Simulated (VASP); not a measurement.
Calculation: PBE GGA, VASP's PBE PAW potentials (set 64) (plane waves; VASP 6.6.1). For the first row: Settings: 520 eV cut-off, 5×5×5 Γ-centred mesh, Gaussian smearing of 0.050 eV, potentials Ba_sv Sn_d O.

| system | energy (eV/atom) |
|---|---|
| BaSnO$_{3}$ (cubic perovskite) | -6.2862 |
| Ba atom | -0.0424 |
| Sn atom | -0.6638 |
| O atom | -1.9053 |

Atoms are spin-polarised in a large box without symmetry, with the spin fixed by Hund's rule, and may not be in the lowest state of each functional; no zero-point energy is added.

Q: What is the cohesive energy per atom of BaSnO3?

A: The references average (1×(-0.0424) + 1×(-0.6638) + 3×(-1.9053))/5 = -1.2844 eV, so the cohesive energy is -1.2844 − (-6.2862) = 5.002 eV/atom.
